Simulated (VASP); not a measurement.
Computed with PBE GGA, VASP's PBE PAW potentials (set 64) (plane waves; VASP 6.6.1).

The input files of a VASP run:

INCAR:
```
SYSTEM = NaF
PREC = Accurate
ENCUT = 520
EDIFF = 1E-6
NELM = 100
ALGO = Normal
LREAL = .FALSE.
LASPH = .TRUE.
ISMEAR = 0
SIGMA = 0.05
GGA = PE
LWAVE = .TRUE.
LCHARG = .FALSE.
```

KPOINTS:
```
Automatic mesh
0
Gamma
 8 8 8
0 0 0
```

### POSCAR
```
NaF
1
    0.0000000000     2.2981570710     2.2981570710
    2.2981570710     0.0000000000     2.2981570710
    2.2981570710     2.2981570710     0.0000000000
Na F
1 1
Direct
  0.0000000000   0.0000000000   0.0000000000
  0.5000000000   0.5000000000   0.5000000000
```

POTCAR, in this order: Na_pv F (PBE.64 set). Program: vasp_std.

Q: What will the output report for the number of irreducible k-points (NKPTS), largest plane-wave count, number of space-group operations, FFT grid (NGX, NGY, NGZ)?

A: 
```json
{
 "number of irreducible k-points (NKPTS)": "29",
 "largest_plane_wave_count": "666",
 "number_of_space_group_operations": "48",
 "FFT grid (NGX, NGY, NGZ)": "24 × 24 × 24"
}
```

The compound is NaF in the rock salt structure. The cell is held fixed and is smaller than PBE's equilibrium cell: the run gives a pressure of 3.4 GPa.
